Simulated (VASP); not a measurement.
Level of theory: rev-vdW-DF2, VASP's PBE PAW potentials (set 64) (plane waves; VASP).

Input for VASP

### POSCAR
```
Al3Sc
1.0
  4.0903258575   0.0000000000   0.0000000000
  0.0000000000   4.0903258575   0.0000000000
  0.0000000000   0.0000000000   4.0903258575
Sc Al
1 3
Cart
  0.0000000000   0.0000000000   0.0000000000
  0.0000000000   2.0451629287   2.0451629287
  2.0451629287   0.0000000000   2.0451629287
  2.0451629287   2.0451629287   0.0000000000
```

### INCAR
```
GGA  =  MK
LWAVE  =  .FALSE.
ZAB_VDW  =  -1.8867
LREAL  =  .FALSE.
LASPH  =  .TRUE.
LMAXMIX  =  4
ENCUT  =  520   # plane-wave cut-off (eV)
PARAM1  =  0.1234568
AGGAC  =  0.0
ISMEAR  =  0   # Gaussian
ICHARG  =  11   # fixed density
LORBIT  =  11   # lm-projected
LCHARG  =  .FALSE.
SYSTEM  =  Al3Sc
EDIFF  =  1E-7
ALGO  =  Normal
PREC  =  Accurate
PARAM2  =  0.7114
SIGMA  =  0.05
NELM  =  100   # most electronic steps
LUSE_VDW  =  .TRUE.
```

**KPOINTS**
```
k-points along high-symmetry lines
15
Line-mode
Reciprocal
  0.000000   0.000000   0.000000 ! GAMMA
  0.000000   0.500000   0.000000 ! X

  0.000000   0.500000   0.000000 ! X
  0.500000   0.500000   0.000000 ! M

  0.500000   0.500000   0.000000 ! M
  0.000000   0.000000   0.000000 ! GAMMA

  0.000000   0.000000   0.000000 ! GAMMA
  0.500000   0.500000   0.500000 ! R

  0.500000   0.500000   0.500000 ! R
  0.000000   0.500000   0.000000 ! X

  0.500000   0.500000   0.500000 ! R
  0.500000   0.500000   0.000000 ! M
```

POTCAR, in this order: Sc_sv Al (PBE.64 set). Program: vasp_std. Read from the step before: CHGCAR.

Output of the run:

OSZICAR:
```
       N       E                     dE             d eps       ncg     rms          rms(c)
DAV:   1     0.121427084404E+03    0.12143E+03   -0.86357E+03  2528   0.130E+03
DAV:   2    -0.656991359575E+01   -0.12800E+03   -0.12622E+03  2526   0.354E+02
DAV:   3    -0.137947996199E+02   -0.72249E+01   -0.68719E+01  3936   0.722E+01
DAV:   4    -0.139256403106E+02   -0.13084E+00   -0.13037E+00  3404   0.985E+00
DAV:   5    -0.139298712680E+02   -0.42310E-02   -0.42294E-02  3656   0.181E+00
DAV:   6    -0.139299544916E+02   -0.83224E-04   -0.83217E-04  3524   0.284E-01
DAV:   7    -0.139299567532E+02   -0.22615E-05   -0.22621E-05  3740   0.473E-02
DAV:   8    -0.139299567885E+02   -0.35328E-07   -0.34693E-07  2766   0.551E-03
   1 F= -.13929957E+02 E0= -.13929337E+02  d E =-.123895E-02
```

**OUTCAR**
```
 val. band max:        7.0042851705   @ k =   0.1429   0.1429   0.0000

 cond. band min:       7.0396646277   @ k =   0.3214   0.3214   0.0000



 k-point     1 :       0.0000    0.0000    0.0000
  band No.  band energies     occupation
      1     -41.6332      2.00000
      2     -20.4432      2.00000
      3     -20.4432      2.00000
      4     -20.4432      2.00000
      5      -2.8017      2.00000
      6       4.5904      2.00000
      7       4.5904      2.00000
      8       5.3892      2.00000
      9       5.3892      2.00000
     10       5.3892      2.00000
     11       8.4845      0.00000
     12       8.4845      0.00000
     13       8.4845      0.00000
     14       8.5463      0.00000

 k-point     2 :       0.0000    0.0357    0.0000
  band No.  band energies     occupation
      1     -41.6332      2.00000
      2     -20.4437      2.00000
      3     -20.4432      2.00000
      4     -20.4432      2.00000
      5      -2.7899      2.00000
      6       4.4392      2.00000
      7       4.5997      2.00000
      8       5.3907      2.00000
      9       5.3907      2.00000
     10       5.5072      2.00000
     11       8.4772      0.00000
     12       8.4772      0.00000
     13       8.4882      0.00000
     14       8.5981      0.00000

 k-point     3 :       0.0000    0.0714    0.0000
  band No.  band energies     occupation
      1     -41.6331      2.00000
      2     -20.4448      2.00000
      3     -20.4431      2.00000
      4     -20.4431      2.00000
      5      -2.7547      2.00000
      6       4.1161      2.00000
      7       4.6276      2.00000
      8       5.3950      2.00000
      9       5.3950      2.00000
     10       5.7355      2.00000
     11       8.4562      0.00000
     12       8.4562      0.00000
     13       8.4992      0.00000
     14       8.7469      0.00000

 k-point     4 :       0.0000    0.1071    0.0000
  band No.  band energies     occupation
      1     -41.6330      2.00000
...
```

The density is held fixed in this step, so its total energy and stress have no physical meaning.

The compound is Al3Sc in the L1_2 structure, a metal. The band maximum and minimum printed above are only the sampled levels nearest the Fermi level on either side, so their difference is no band gap. It was relaxed first.
